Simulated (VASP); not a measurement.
Energy against volume of ZnS (zinc blende). These are SCAN meta-GGA, VASP's PBE PAW potentials (set 64) (plane waves; VASP 6.6.1) values and carry that method's errors. Numerical set-up: 520 eV cut-off, 9×9×9 Γ-centred mesh, Gaussian smearing of 0.050 eV, potentials Zn S.

| V (Å³/atom) | E (eV/atom) |
|---|---|
| 18.227 | -12.47956 |
| 18.808 | -12.49486 |
| 19.390 | -12.49974 |
| 19.972 | -12.49472 |

### Question
Fit these four points and predict the energy of the run at 20.554 Å³/atom.

### Answer
A cubic in V^(−2/3), the third-order Birch-Murnaghan form, passes through the four points with V0 = 19.38 Å³/atom and B0 = 91 GPa, and gives -12.4804 eV/atom there. The run gave -12.4836 eV/atom, -3.2 meV/atom from the fit; all five points give B0 = 81 GPa. A smooth curve would be followed far more closely over so short a step: the miss and the change in B0 come mostly from small numerical scatter in the energies, which a fit with as many parameters as points magnifies on extrapolation, and not from the bonding in ZnS.

The compound is ZnS in the zinc blende structure. It was relaxed first.
